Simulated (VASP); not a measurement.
# C₂H₄O₂: screened Coulomb integrals of an active space by constrained RPA

C₂H₄O₂, molecule in box, 8 atoms in the cell.

| Functional | Screened Coulomb integral, mean over all pairs of target states (eV) | Bare Coulomb integral, mean over all pairs (eV) | Screened exchange between different states, mean (eV) | Bare exchange between different states, mean (eV) | Time (s) |
|---|---|---|---|---|---|
| LDA | 8.42 | 12.09 | 0.27 | 0.30 | 605 |
| PBE | 8.47 | 12.13 | 0.27 | 0.30 | 622 |
| r2SCAN | 8.70 | 12.10 | 0.27 | 0.30 | 920 |
| PBE0 | 8.81 | 11.75 | 0.27 | 0.30 | 709 |
| HSE06 | 8.68 | 11.76 | 0.27 | 0.30 | 957 |

Limits: the molecule sits in a small periodic box, and no larger one was tried.

## Input of the first row

INCAR.step1:
```
SYSTEM = H2CO
ENCUT = 420
PREC = Accurate
ISMEAR = -1
SIGMA = 0.02
LASPH = .TRUE.
EDIFF = 1E-7
GGA = CA
ALGO = Normal
NELM = 150
LWAVE = .TRUE.
LCHARG = .FALSE.
```

INCAR.step2, as INCAR.step1 but for:
```
- ALGO = Normal
- NELM = 150
+ ALGO = Exact
+ NELM = 1
+ NBANDS = 132
+ LOPTICS = .TRUE.
```

INCAR.step3:
```
SYSTEM = H2CO
ENCUT = 420
PREC = Accurate
ISMEAR = -1
SIGMA = 0.02
LASPH = .TRUE.
GGA = CA
ALGO = CRPA
NBANDS = 132
ENCUTGW = 90
PRECFOCK = Fast
LOCALIZED_BASIS = BLOCH
LWAVE = .FALSE.
LCHARG = .FALSE.
NCRPA_BANDS = 12 13
NTARGET_STATES = 12 13
```

KPOINTS:
```
k-points
0
Gamma
  1 1 1
```

POSCAR:
```
H2CO
1.0
    7.5400000000      0.0000000000      0.0000000000
    0.0000000000      7.0100000000      0.0000000000
    0.0000000000      0.0000000000      7.6700000000
O C H
2 2 4
Direct
    0.4152055800      0.4714907200      0.3261082100
    0.4005504000      0.3869971500      0.6644915200
    0.5297148600      0.5395221100      0.4158474500
    0.5375000000      0.5037446500      0.6080638900
    0.6347015900      0.6318045600      0.3602803200
    0.6682824900      0.4412196900      0.6371903400
    0.5349137900      0.6434308100      0.6738917900
    0.3317175100      0.3565691900      0.5615058600
```

Commands (each step's output is kept before the next begins):
```
cat potpaw_LDA.64/O_GW/POTCAR potpaw_LDA.64/C_GW/POTCAR potpaw_LDA.64/H_GW/POTCAR > POTCAR
cp INCAR.step1 INCAR
mpirun -np 4 vasp_std > vasp.out
cp INCAR.step2 INCAR
mpirun -np 4 vasp_std > vasp.out
cp INCAR.step3 INCAR
mpirun -np 4 vasp_std > vasp.out
```

Changes of the last row against the first:
```
(all steps)
- GGA = CA
+ GGA = PE
+ LHFCALC = True
+ HFSCREEN = 0.2
- cat potpaw_LDA.64/O_GW/POTCAR potpaw_LDA.64/C_GW/POTCAR potpaw_LDA.64/H_GW/POTCAR > POTCAR
+ cat potpaw_PBE.64/O_GW/POTCAR potpaw_PBE.64/C_GW/POTCAR potpaw_PBE.64/H_GW/POTCAR > POTCAR
```

VASP 6.6.1 took 605 s on 4 cores (Intel Xeon Platinum 8488C (Sapphire Rapids)), a shared host.
